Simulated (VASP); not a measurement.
# VInO3 (Pm-3m) in VASP: further runs

The runs below take VInO3 through single point, relaxation of cell and atoms, with r2SCAN.

All numbers are computed with VASP 6.6.1; they aren't measurements. Logs are shortened: lines on timing, memory, paths and dates and some standing lists are left out, and cuts for length are marked.

## Step 1: The cell of the first run

Symmetry: Pm-3m, No. 221, cubic system. Conventional cell: a = 3.810 Å, b = 3.810 Å, c = 3.810 Å, α = 90.00°, β = 90.00°, γ = 90.00°. Within 3.6 Å of In (site symmetry m-3m) lie 12 O at 2.69 Å and 8 V at 3.30 Å. V (site symmetry m-3m) has 6 O at 1.90 Å within 2.5 Å. Within 2.5 Å of O (site symmetry 4/mmm) lie 2 V at 1.90 Å.

## Step 2: Single point, r2SCAN

Contents of POSCAR:

```
VInO3
1.0
    3.8095549969      0.0000000000      0.0000000000
    0.0000000000      3.8095549969      0.0000000000
    0.0000000000      0.0000000000      3.8095549969
In V O
1 1 3
Direct
    0.5000000000      0.5000000000      0.5000000000
    0.0000000000      0.0000000000      0.0000000000
    0.5000000000      0.0000000000      0.0000000000
    0.0000000000      0.5000000000      0.0000000000
    0.0000000000      0.0000000000      0.5000000000
```

Contents of INCAR.step1:

```
PREC = Accurate
ENCUT = 520
ISMEAR = -1
SIGMA = 0.1
LREAL = False
LASPH = True
NELM = 80
NBANDS = 30
GGA = PE
ALGO = Normal
EDIFF = 1E-4
LWAVE = True
LCHARG = False
```

Contents of INCAR.step2:

```
PREC = Accurate
ENCUT = 520
EDIFF = 1E-6
ISMEAR = -1
SIGMA = 0.1
LREAL = False
LASPH = True
NELM = 80
ALGO = Normal
ISIF = 2
LWAVE = False
LCHARG = False
METAGGA = R2SCAN
LMIXTAU = True
NBANDS = 30
ISTART = 1
```

Contents of KPOINTS:

```
regular mesh
0
Gamma
  9 9 9
```

Potentials or basis: VASP PAW PBE potentials, release 64 (In_d, V_sv, O).

Launch:

```bash
cat potpaw_PBE.64/In_d/POTCAR potpaw_PBE.64/V_sv/POTCAR potpaw_PBE.64/O/POTCAR > POTCAR
cp INCAR.step1 INCAR
mpirun -np 1 vasp_std > vasp.out
cp INCAR.step2 INCAR
mpirun -np 1 vasp_std > vasp.out
```

OUTCAR:

```text
PREC = Accurate
   ENCUT = 520
   EDIFF = 1E-6
   ISMEAR = -1
   LREAL = False
   LASPH = True
   NELM = 80
   ISIF = 2
   METAGGA = R2SCAN
   ISTART = 1

 ion  position               nearest neighbor table
   1  0.500  0.500  0.500-   3 2.69   4 2.69   5 2.69   3 2.69   4 2.69   3 2.69   5 2.69   3 2.69
                             4 2.69   5 2.69   4 2.69   5 2.69   2 3.30   2 3.30   2 3.30   2 3.30
   2  0.000  0.000  0.000-   3 1.90   4 1.90   5 1.90   5 1.90   4 1.90   3 1.90   1 3.30   1 3.30
                             1 3.30   1 3.30   1 3.30   1 3.30   1 3.30   1 3.30
   3  0.500  0.000  0.000-   2 1.90   2 1.90   1 2.69   1 2.69   1 2.69   1 2.69
   4  0.000  0.500  0.000-   2 1.90   2 1.90   1 2.69   1 2.69   1 2.69   1 2.69
   5  0.000  0.000  0.500-   2 1.90   2 1.90   1 2.69   1 2.69   1 2.69   1 2.69

  LATTYP: Found a simple cubic cell.
 ALAT       =     3.8095549969

  Lattice vectors:

 A1 = (   3.8095549969,   0.0000000000,   0.0000000000)
 A2 = (   0.0000000000,   3.8095549969,   0.0000000000)
 A3 = (   0.0000000000,   0.0000000000,   3.8095549969)

Analysis of symmetry for initial positions (statically):
=====================================================================
 Subroutine PRICEL returns:
 Original cell was already a primitive cell.

 Routine SETGRP: Setting up the symmetry group for a
 simple cubic supercell.

 Subroutine GETGRP returns: Found 48 space group operations
 (whereof 48 operations were pure point group operations)
 out of a pool of 48 trial point group operations.

The static configuration has the point symmetry O_h .

Analysis of symmetry for dynamics (positions and initial velocities):
=====================================================================
 Subroutine PRICEL returns:
 Original cell was already a primitive cell.

 Routine SETGRP: Setting up the symmetry group for a
 simple cubic supercell.

 Subroutine GETGRP returns: Found 48 space group operations
 (whereof 48 operations were pure point group operations)
 out of a pool of 48 trial point group operations.

The dynamic configuration has the point symmetry O_h .

 Subroutine INISYM returns: Found 48 space group operations
 (whereof 48 operations are pure point group operations),
 and found     1 'primitive' translations

----------------------------------------------------------------------------------------

                                     Primitive cell

  volume of cell :      55.2870

  direct lattice vectors                    reciprocal lattice vectors
     3.809554997  0.000000000  0.000000000     0.262497851  0.000000000  0.000000000
     0.000000000  3.809554997  0.000000000     0.000000000  0.262497851  0.000000000
     0.000000000  0.000000000  3.809554997     0.000000000  0.000000000  0.262497851

  length of vectors
     3.809554997  3.809554997  3.809554997     0.262497851  0.262497851  0.262497851

  position of ions in fractional coordinates (direct lattice)
     0.500000000  0.500000000  0.500000000
     0.000000000  0.000000000  0.000000000
     0.500000000  0.000000000  0.000000000
     0.000000000  0.500000000  0.000000000
     0.000000000  0.000000000  0.500000000

  ion indices of the primitive-cell ions
   primitive index   ion index
                 1           1
                 2           2
                 3           3
                 4           4
                 5           5

----------------------------------------------------------------------------------------

 KPOINTS: regular mesh

Automatic generation of k-mesh.
 Grid dimensions read from file:
 generate k-points for:    9    9    9

 Generating k-lattice:

  Cartesian coordinates                     Fractional coordinates (reciprocal lattice)
     0.029166428  0.000000000  0.000000000     0.111111111  0.000000000  0.000000000
     0.000000000  0.029166428  0.000000000     0.000000000  0.111111111  0.000000000
     0.000000000  0.000000000  0.029166428     0.000000000  0.000000000  0.111111111

  Length of vectors
     0.029166428  0.029166428  0.029166428

  Shift w.r.t. Gamma in fractional coordinates (k-lattice)
     0.000000000  0.000000000  0.000000000

 Subroutine IBZKPT returns following result:
 ===========================================

 Found     35 irreducible k-points:

 Following reciprocal coordinates:
            Coordinates               Weight
  0.000000  0.000000  0.000000      1.000000
  0.111111  0.000000  0.000000      6.000000
  0.222222  0.000000  0.000000      6.000000
  0.333333  0.000000  0.000000      6.000000
  0.444444  0.000000  0.000000      6.000000
  0.111111  0.111111  0.000000     12.000000
[... 16 lines left out ...]
  0.333333  0.333333  0.111111     24.000000
  0.444444  0.333333  0.111111     48.000000
 [... further k-points ...]
   k-points           NKPTS =     35   k-points in BZ     NKDIM =     35   number of bands    NBANDS=     30
   number of dos      NEDOS =    301   number of ions     NIONS =      5
   total plane-waves  NPLWV =  21952
   dimension x,y,z NGX =    28 NGY =   28 NGZ =   28
   dimension x,y,z NGXF=    56 NGYF=   56 NGZF=   56
   ions per type =               1   1   3
   NGX,Y,Z   is equivalent  to a cutoff of  12.22, 12.22, 12.22 a.u.
   NGXF,Y,Z  is equivalent  to a cutoff of  24.44, 24.44, 24.44 a.u.
 SYSTEM =  unknown system
   PREC   = accura    normal or accurate (medium, high low for compatibility)
   ISTART =      1    job   : 0-new  1-cont  2-samecut
   ICHARG =      0    charge: 1-file 2-atom 10-const
   ISPIN  =      1    spin polarized calculation?
   LNONCOLLINEAR =      F non collinear calculations
   LSORBIT =      F    spin-orbit coupling
   LASPH  =      T    aspherical Exc in radial PAW
   ENCUT  =  520.0 eV  38.22 Ry    6.18 a.u.   7.08  7.08  7.08*2*pi/ulx,y,z
   NELM   =     80;   NELMIN=  2; NELMDL=  0     # of ELM steps
   EDIFF  = 0.1E-05   stopping-criterion for ELM
   LREAL  =      F    real-space projection
   EDIFFG = 0.1E-04   stopping-criterion for IOM
   NSW    =      0    number of steps for IOM
   IBRION =     -1    ionic relax: 0-MD 1-quasi-New 2-CG
   NFREE  =      0    steps in history (QN), initial steepest desc. (CG)
   ISIF   =      2    stress and relaxation
   ISYM   =      2    0-nonsym 1-usesym 2-fastsym
   POTIM  = 0.5000    time-step for ionic-motion
   TEBEG  =    0.0;   TEEND  =   0.0 temperature during run
   PSTRESS=    0.0 pullay stress
   NELECT =      44.0000    total number of electrons
   NUPDOWN=      -1.0000    fix difference up-down
   EMIN   =  10.00;   EMAX   =-10.00  energy-range for DOS
   EFERMI =   0.00;   METHOD = LEGACY
   ISMEAR =    -1;   SIGMA  =   0.10  broadening in eV -4-tet -1-fermi 0-gaus
   EFERMI_NEDOS =   21; number of points for ismear=-14 and -15
   IALGO  =     38    algorithm
   IMIX   =      4    mixing-type and parameters
     AMIX     =   0.40;   BMIX     =  1.00
     AMIX_MAG =   1.60;   BMIX_MAG =  1.00
  volume/ion in A,a.u.               =      11.06        74.62
  Fermi-wavevector in a.u.,A,eV,Ry     =   1.517114  2.866929 31.315633  2.301634
  Thomas-Fermi vector in A             =   2.626413
   LORBIT       =      0    0 simple, 1 ext, 2 COOP (PROOUT), +10 PAW based schemes
   METAGGA = R2SCAN    functional components
   LHFCALC =     F    Hartree Fock is set to
   AEXX    =    0.0000 exact exchange contribution
   IVDW    =     0    specifies the selected vdW correction
   LEPSILON=     F    determine dielectric tensor
   LRPA    =     F    only Hartree local field effects (RPA)
 non-spin polarized calculation
  energy-cutoff  :      520.00
  volume of cell :       55.29
 maximum number of plane-waves:      1503
   NGX = 15   NGY = 15   NGZ = 15

 number of electron      43.9999952 magnetization

 Free energy of the ion-electron system (eV)
  ---------------------------------------------------
  ext. energy  EPLUGINS =         0.00000000
  ---------------------------------------------------
  free energy    TOTEN  =       -64.13687210 eV

  energy without entropy =      -64.05120081  energy(sigma->0) =      -64.09403645

 E-fermi :   7.9993     XC(G=0): -12.6217

 val. band max:        7.9459553308   @ k =   0.3333   0.2222   0.0000
 cond. band min:       8.0167888757   @ k =   0.4444   0.3333   0.1111
 fundamental gap:      0.0708335448
 Fermi energy:         7.9992886280

 k-point     1 :       0.0000    0.0000    0.0000
  band No.  band energies     occupation
      1     -60.5191      2.00000
      2     -33.2204      2.00000
      3     -33.2204      2.00000
      4     -33.2204      2.00000
      5     -13.2788      2.00000
      6     -11.8891      2.00000
[... 22 lines left out ...]
     29      16.9911      0.00000
     30      16.9911      0.00000

 k-point     2 :       0.1111    0.0000    0.0000
  band No.  band energies     occupation
      1     -60.5190      2.00000
      2     -33.2254      2.00000
      3     -33.2202      2.00000
      4     -33.2202      2.00000
      5     -13.2203      2.00000
      6     -11.8799      2.00000
[... 22 lines left out ...]
     29      16.8128      0.00000
     30      16.8128      0.00000

 k-point     3 :       0.2222    0.0000    0.0000
  band No.  band energies     occupation
      1     -60.5187      2.00000
      2     -33.2380      2.00000
      3     -33.2197      2.00000
      4     -33.2197      2.00000
      5     -13.0680      2.00000
      6     -11.8577      2.00000
[... 22 lines left out ...]
     29      16.3903      0.00000
     30      16.3903      0.00000

 k-point     4 :       0.3333    0.0000    0.0000
  band No.  band energies     occupation
      1     -60.5184      2.00000
      2     -33.2524      2.00000
      3     -33.2191      2.00000
      4     -33.2191      2.00000
      5     -12.8864      2.00000
      6     -11.8321      2.00000
[... 616 lines left out ...]
     29      14.2799      0.00000
     30      15.3571      0.00000

 k-point    23 :       0.3333    0.3333    0.1111
  band No.  band energies     occupation
      1     -60.5176      2.00000
      2     -33.2507      2.00000
      3     -33.2505      2.00000
      4     -33.2227      2.00000
      5     -12.4594      2.00000
      6     -11.7571      2.00000
[... 22 lines left out ...]
     29      14.2456      0.00000
     30      15.0176      0.00000

 k-point    24 :       0.4444    0.3333    0.1111
  band No.  band energies     occupation
      1     -60.5174      2.00000
      2     -33.2599      2.00000
      3     -33.2502      2.00000
      4     -33.2223      2.00000
      5     -12.3577      2.00000
      6     -11.7272      2.00000
[... 22 lines left out ...]
     29      13.9947      0.00000
     30      14.8974      0.00000

 [... further k-points ...]
[... 5 lines left out ...]
  --------------------------------------------------------------------------------------
  -------------------------------------------------------------------------------------
  Total        0.2916162      0.2916162      0.2916162     -0.0000000     -0.0000000     -0.0000000
  in kB        8.4508330      8.4508330      8.4508330     -0.0000000     -0.0000000     -0.0000000
  external PRESSURE =       8.4508330 kB  Pullay stress =       0.0000000 kB

 VOLUME and BASIS-vectors are now :
 -----------------------------------------------------------------------------
  energy-cutoff  :      520.00
  volume of cell :       55.29
      direct lattice vectors                 reciprocal lattice vectors
     3.809554997  0.000000000  0.000000000     0.262497851  0.000000000  0.000000000
     0.000000000  3.809554997  0.000000000     0.000000000  0.262497851  0.000000000
     0.000000000  0.000000000  3.809554997     0.000000000  0.000000000  0.262497851

 POSITION                                       TOTAL-FORCE (eV/Angst)
 -----------------------------------------------------------------------------------
      1.90478      1.90478      1.90478         0.000000      0.000000      0.000000
      0.00000      0.00000      0.00000         0.000000      0.000000      0.000000
      1.90478      0.00000      0.00000         0.000000      0.000000      0.000000
      0.00000      1.90478      0.00000         0.000000      0.000000      0.000000
      0.00000      0.00000      1.90478         0.000000      0.000000      0.000000
 -----------------------------------------------------------------------------------
    total drift:                                0.000000      0.000000      0.000000

  FREE ENERGIE OF THE ION-ELECTRON SYSTEM (eV)
  ---------------------------------------------------
  free  energy   TOTEN  =       -64.1368720972 eV

  energy  without entropy=      -64.0512008098  energy(sigma->0) =      -64.09403645
```

Wall time 93 s (1 thread of AMD EPYC 9R45 (Zen 5), shared host); peak memory 0.17 GiB.

Results:

| Quantity | Value |
| --- | --- |
| Free energy | -64.1369 eV |
| Pressure | 0.8 GPa |
| Band gap on the k mesh | zero (bands 22 and 23 overlap by 0.89 eV) |

Levels at points of the mesh, in eV from the Fermi level:
| k point | band 18 | band 19 | band 20 | band 21 | band 22 | band 23 | band 24 | band 25 | band 26 | band 27 |
| --- | --- | --- | --- | --- | --- | --- | --- | --- | --- | --- |
| (0.00, 0.00, 0.00) | -3.44 | -2.94 | -2.89 | -2.89 | -2.89 | -0.66 | -0.66 | -0.66 | 1.53 | 1.53 |

Caveat: the PAW data sets were made with another functional, which shifts forces and pressure a little; spin-orbit coupling is left out, which moves the levels of the heavy elements; the run has no spin polarisation; semilocal functionals often make such compounds metallic where correlation or magnetic order opens a gap, which also shifts bond lengths.

[end of part 1 of 2]
